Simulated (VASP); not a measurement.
These are LDA (Ceperley-Alder, Perdew-Zunger), VASP's LDA PAW potentials (set 64) (plane waves; VASP 6.6.1) values and carry that method's errors.

VASP input:

### INCAR
```
# general
SYSTEM  = ZrSi2
PREC    = Accurate
ENCUT   = 300
LREAL   = .FALSE.
LASPH   = .TRUE.

# electronic loop
EDIFF   = 1E-6
NELM    = 100
ALGO    = Normal
LMAXMIX = 4

# smearing
ISMEAR  = 1
SIGMA   = 0.136

# ions
ISIF    = 2

# output
LWAVE   = .FALSE.
LCHARG  = .FALSE.
```

**POSCAR**
```
ZrSi2
1
    1.8288480000    -7.3835210000     0.0000000000
    1.8288480000     7.3835210000     0.0000000000
    0.0000000000     0.0000000000     3.6475370000
Zr Si
2 4
Direct
  0.8940900000   0.1059100000   0.7500000000
  0.1059100000   0.8940900000   0.2500000000
  0.4485400000   0.5514600000   0.2500000000
  0.5514600000   0.4485400000   0.7500000000
  0.2502500000   0.7497500000   0.7500000000
  0.7497500000   0.2502500000   0.2500000000
```

File KPOINTS:
```
Automatic
0
G
 3 3 3
0 0 0
```

POTCAR, in this order: Zr_sv Si (LDA.64 set). Program: vasp_std.

At this cut-off the stress carries a Pulay error, which pulls relaxed volumes low. Gaps are read on the run's mesh, which can miss a band edge.

Task: Estimate the energy per atom (σ→0), pressure, largest force, band gap (on the k-mesh).

Result: 
```json
{
 "energy per atom (σ→0)": "-7.803 eV/atom",
 "band gap (on the k-mesh)": "none (metal, semimetal or under 0.01 eV)",
 "pressure": "-2.14 GPa",
 "largest_force": "0.219 eV/Å"
}
```

### OSZICAR
```
...
DAV:   6    -0.469185145307E+02    0.16540E+01   -0.70549E+00   480   0.131E+01    0.102E+01
DAV:   7    -0.468373472598E+02    0.81167E-01   -0.62333E-01   616   0.375E+00    0.322E+00
DAV:   8    -0.468208525560E+02    0.16495E-01   -0.61481E-02   488   0.144E+00    0.599E-01
DAV:   9    -0.468202735354E+02    0.57902E-03   -0.36242E-03   576   0.385E-01    0.206E-01
DAV:  10    -0.468202236927E+02    0.49843E-04   -0.40184E-04   584   0.156E-01    0.655E-02
DAV:  11    -0.468202204030E+02    0.32897E-05   -0.36642E-05   512   0.490E-02    0.183E-02
DAV:  12    -0.468202197311E+02    0.67185E-06   -0.46316E-06   448   0.145E-02
   1 F= -.46820220E+02 E0= -.46818835E+02  d E =-.415301E-02
```

The structure comes from a computed database's ZrSi2 entry, with its cell rescaled, so the pressure isn't that of the database's own cell. The cell was not relaxed at this level. The k-mesh is coarse (spacing up to 0.59 per Å, 2π included), so the numbers may not be converged in it. The run is one of a series of settings (KPOINTS 3×3×3 Γ-centred mesh against the base run), some of them coarse on purpose.
